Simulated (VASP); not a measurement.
All values below come from PBE GGA, VASP's PBE PAW potentials (set 64) (plane waves; VASP).

Input for VASP

### POSCAR
```
Al3Sc
1
    4.1063577754     0.0000000000    -0.0102658944
    0.0000000000     4.1063577754     0.0000000000
   -0.0102658944     0.0000000000     4.1063577754
Sc Al
1 3
Direct
  0.0000000000   0.0000000000   0.0000000000
  0.0000000000   0.5000000000   0.5000000000
  0.5000000000   0.0000000000   0.5000000000
  0.5000000000   0.5000000000   0.0000000000
```

INCAR:
```
SYSTEM=Al3Sc
ALGO=Normal
LWAVE=.False.
LASPH=.True.   # aspherical one-centre terms
SIGMA=0.1   # width (eV)
ENCUT=480
PREC=Accurate
LMAXMIX=4
ISIF=2   # forces and stress, cell fixed
EDIFF=1E-7
LREAL=.False.   # projection in real space or not
NELM=100   # most electronic steps
LCHARG=.False.
ISMEAR=1   # Methfessel-Paxton
GGA=PE   # PBE
```

### KPOINTS
```
Automatic mesh
0
Gamma
8 8 8
0 0 0
```

POTCAR, in this order: Sc_sv Al (PBE.64 set). Program: vasp_std.

What VASP printed:

OSZICAR:
```
       N       E                     dE             d eps       ncg     rms          rms(c)
DAV:   1     0.112232574604E+03    0.11223E+03   -0.80642E+03  2940   0.121E+03
DAV:   2    -0.122699402635E+02   -0.12450E+03   -0.12275E+03  2970   0.361E+02
DAV:   3    -0.201696617241E+02   -0.78997E+01   -0.75800E+01  4634   0.725E+01
DAV:   4    -0.203059905581E+02   -0.13633E+00   -0.13592E+00  4226   0.101E+01
DAV:   5    -0.203089759642E+02   -0.29854E-02   -0.29846E-02  4236   0.146E+00    0.871E+00
DAV:   6    -0.193714572571E+02    0.93752E+00   -0.48554E+00  4910   0.255E+01    0.307E+00
DAV:   7    -0.193217813307E+02    0.49676E-01   -0.95655E-02  3858   0.278E+00    0.179E+00
DAV:   8    -0.192974677298E+02    0.24314E-01   -0.41220E-02  4458   0.180E+00    0.234E-01
DAV:   9    -0.192972098465E+02    0.25788E-03   -0.30827E-03  3798   0.574E-01    0.101E-01
DAV:  10    -0.192971552441E+02    0.54602E-04   -0.21026E-04  4692   0.156E-01    0.640E-02
DAV:  11    -0.192971565915E+02   -0.13474E-05   -0.31526E-05  4590   0.421E-02    0.463E-02
DAV:  12    -0.192971469769E+02    0.96146E-05   -0.49875E-05  4806   0.822E-02    0.493E-03
DAV:  13    -0.192971469218E+02    0.55024E-07   -0.20322E-06  4472   0.166E-02    0.134E-03
DAV:  14    -0.192971469923E+02   -0.70417E-07   -0.30417E-07  3144   0.611E-03
   1 F= -.19297147E+02 E0= -.19296487E+02  d E =-.197889E-02
```

### OUTCAR
```
------------------------ aborting loop because EDIFF is reached ----------------------------------------
  FORCE on cell =-STRESS in cart. coord.  units (eV):
  Direction    XX          YY          ZZ          XY          YZ          ZX
  --------------------------------------------------------------------------------------
  Total        0.0003924     -0.0017395      0.0003924      0.0000000      0.0000000      0.1293075
  in kB        0.0090799     -0.0402494      0.0090799      0.0000000      0.0000000      2.9920356
  external PRESSURE =      -0.0073632 kB  Pullay stress =       0.0000000 kB
  volume of cell :       69.24
      direct lattice vectors                 reciprocal lattice vectors
     4.106357775  0.000000000 -0.010265894     0.243526333  0.000000000  0.000608816
     0.000000000  4.106357775  0.000000000     0.000000000  0.243524811  0.000000000
    -0.010265894  0.000000000  4.106357775     0.000608816  0.000000000  0.243526333
 POSITION                                       TOTAL-FORCE (eV/Angst)
 -----------------------------------------------------------------------------------
      0.00000      0.00000      0.00000         0.000000      0.000000      0.000000
     -0.00513      2.05318      2.05318        -0.000000      0.000000      0.000000
      2.04805      0.00000      2.04805         0.000000      0.000000      0.000000
      2.05318      2.05318     -0.00513         0.000000      0.000000      0.000000
 -----------------------------------------------------------------------------------
    total drift:                               -0.000000     -0.000000      0.000000
  FREE ENERGIE OF THE ION-ELECTRON SYSTEM (eV)
  ---------------------------------------------------
  free  energy   TOTEN  =       -19.2971469923 eV

  energy  without entropy=      -19.2951681072  energy(sigma->0) =      -19.29648736
```
(Selected blocks of OUTCAR.)

The compound is Al3Sc in the L1_2 structure. This cell was strained or had an atom moved on purpose.
